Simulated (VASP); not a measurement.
Calculation: PBE GGA, VASP's PBE PAW potentials (set 64) (plane waves; VASP).

The input files of a VASP run:

### POSCAR
```
PbI2
1
    2.3256000000    -4.0280580000     0.0000000000
    2.3256000000     4.0280580000     0.0000000000
    0.0000000000     0.0000000000     7.1196000000
Pb I
1 2
Direct
  0.0000000000   0.0000000000   0.0000000000
  0.3333330000   0.6666670000   0.2680000000
  0.6666670000   0.3333330000   0.7320000000
```

**INCAR**
```
ALGO = Normal
EDIFF = 1E-6
ENCUT = 400
GGA = PE
ISIF = 2
ISMEAR = 0
LASPH = .TRUE.
LCHARG = .FALSE.
LMAXMIX = 4
LREAL = .FALSE.
LWAVE = .FALSE.
NELECT = 27.9
NELM = 100
PREC = Accurate
SIGMA = 0.05
SYSTEM = PbI2
```

**KPOINTS**
```
Automatic mesh
0
Gamma
5 5 3
0 0 0
```

POTCAR, in this order: Pb_d I (PBE.64 set). Program: vasp_std.

### Question
What will the output report for the number of irreducible k-points (NKPTS), number of bands (NBANDS), largest plane-wave count, number of space-group operations, FFT grid (NGX, NGY, NGZ)?

### Answer

| Property | Value |
|---|---|
| number of irreducible k-points (NKPTS) | 12 |
| number of bands (NBANDS) | 18 |
| largest plane-wave count | 2435 |
| number of space-group operations | 12 |
| FFT grid (NGX, NGY, NGZ) | 30 × 30 × 48 |

The compound is PbI2 in the 1T layered structure. The cell was not relaxed at this level. The k-mesh is coarse (spacing up to 0.31 per Å, 2π included); the values above are setup counts, to which convergence in the mesh doesn't apply. The run is one of a series of settings (NELECT = 27.9 against the base run), some of them coarse on purpose.
